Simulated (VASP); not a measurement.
```xyz
2
Lattice="0.0000 2.3325 2.3325 2.3325 0.0000 2.3325 2.3325 2.3325 0.0000" Properties=species:S:1:pos:R:3 pbc="T T T"
Tl     0.0000     0.0000     0.0000
F      1.1662     1.1662     1.1662
```

Method: r2SCAN meta-GGA, VASP's PBE PAW potentials (set 64) (plane waves; VASP). Settings: 520 eV cut-off, 9×9×9 Γ-centred mesh, Gaussian smearing of 0.050 eV, potentials Tl_d F.

Energy and stress use the plane-wave basis of the starting cell.

Question: The ions, cell shape and volume are relaxed. Which structure does the run end with?

Answer: 
```xyz
2
Lattice="0.0000 2.8027 2.8027 2.8027 0.0000 2.8027 2.8027 2.8027 0.0000" Properties=species:S:1:pos:R:3 pbc="T T T"
Tl     0.0000     0.0000     0.0000
F      1.4013     1.4013     1.4013
```
Space group F-43m (216), at a tolerance of 0.03 Å.

Question: How do energy and volume change from the first to the last step?

Answer: The energy (σ→0) changes by -2461.1 meV/atom and the volume by +73.5 %, in 5 ionic steps.

```
step  E(σ→0) (eV)  max force (eV/Å)  pressure (GPa)  volume (Å³)
----  -----------  ----------------  --------------  -----------
1        -54.1521             0.000          125.16        25.38
2        -52.6228             0.000          -45.40        81.98
3        -58.9972             0.000           -7.25        47.32
4        -59.0701             0.000           -1.80        44.77
5        -59.0744             0.000           -0.03        44.03
```

The structure was generated: TlF was put into the zinc blende type (F-43m), which need not be its known phase. This run relaxes it. Symmetry was kept, so distortions that lower it aren't found.
